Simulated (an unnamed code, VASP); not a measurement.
# One calculation of GaBiH2, two programs

Contents of INCAR:

```
PREC = Accurate
ENCUT = 520
EDIFF = 1E-6
ISMEAR = 0
SIGMA = 0.1
LREAL = False
LASPH = True
NELM = 100
ALGO = Fast
ISIF = 2
LWAVE = False
LCHARG = False
LDIPOL = True
IDIPOL = 3
DIPOL = 0.5 0.5 0.498
GGA = PE
IVDW = 12
NBANDS = 23
```

Contents of KPOINTS:

```
Automatic mesh
0
Gamma
  6 6 1
```

File POSCAR:

```
GaBiH2
1.0
    4.4091000000      0.0000000000      0.0000000000
   -2.2045500000      3.8183926078      0.0000000000
    0.0000000000      0.0000000000     32.0000000000
Ga Bi H
1 1 2
Direct
    0.3333333333      0.6666666667      0.5140625000
    0.6666666667      0.3333333333      0.4859375000
    0.3333333333      0.6666666667      0.5618750000
    0.6666666667      0.3333333333      0.4300000000
```

Input for the unnamed code:

```yaml
crystal:
  lattice:
    - [4.4091, 0.0, 0.0]
    - [-2.20455, 3.8183926078, 0.0]
    - [0.0, 0.0, 32.0]
  atoms:
    - { symbol: Ga, position: [0.3333333333, 0.6666666667, 0.5140625] }
    - { symbol: Bi, position: [0.6666666667, 0.3333333333, 0.4859375] }
    - { symbol: H, position: [0.3333333333, 0.6666666667, 0.561875] }
    - { symbol: H, position: [0.6666666667, 0.3333333333, 0.43] }
  periodic: [true, true, false]
basis:
  ecutwfc: 420
kpoints:
  mp_grid: { grid: [6, 6, 1] }
hamiltonian:
  xc: pbe
  dispersion: d3bj
scf:
  occupations: { method: gaussian, width: 0.1 }
output:
  forces: true
  stress: true
  eigenvalues: true
```

The cell was built by a generator and needn't be a form met in nature.

Alike in both runs: task single point; functional PBE; dispersion D3(BJ); k mesh 6 × 6 × 1; occupations gaussian, width 0.1 eV; no spin polarisation.

|  | VASP | unnamed code |
| --- | --- | --- |
| version | VASP 6.6.1 | unnamed code |
| potentials or method | VASP PAW PBE potentials, release 64 (Ga_d, Bi_d, H) | scalar-relativistic, plane waves, PAW |
| plane-wave cutoff (eV) | 520 | 420 |
| valence electrons in the cell | 30 | 30 |

VASP gave:

* gap on the k mesh at the Fermi level (eV): 0.53
* least direct gap on the mesh (eV): 0.53
* rms of the force components (eV/Å): 0.216

Problem. Which values does the unnamed code return?

Solution. gap on the k mesh at the Fermi level (eV): 0.53; least direct gap on the mesh (eV): 0.53; rms of the force components (eV/Å): 0.229.

Atom by atom the forces differ by 0.014 eV/Å (rms over components).

Caveats: spin-orbit coupling is left out, which as a rule narrows the gap of such compounds by several tenths of an eV. A hybrid or GW would open this gap; PBE tends to underestimate it.

How long it took:

- unnamed code: 7.9 s of wall time on 1 thread of an Arm Neoverse V2, started by `dft run input.yaml --threads 1 --pin off --max-ram 3072MiB --backend cpu --events-out ev --progress --plain --runs-dir out`.

Each time is that of a single run on a host shared with other jobs, which can slow it. A time includes anything else that the run computed. The unnamed code was a development build. These times show the scale of the cost.
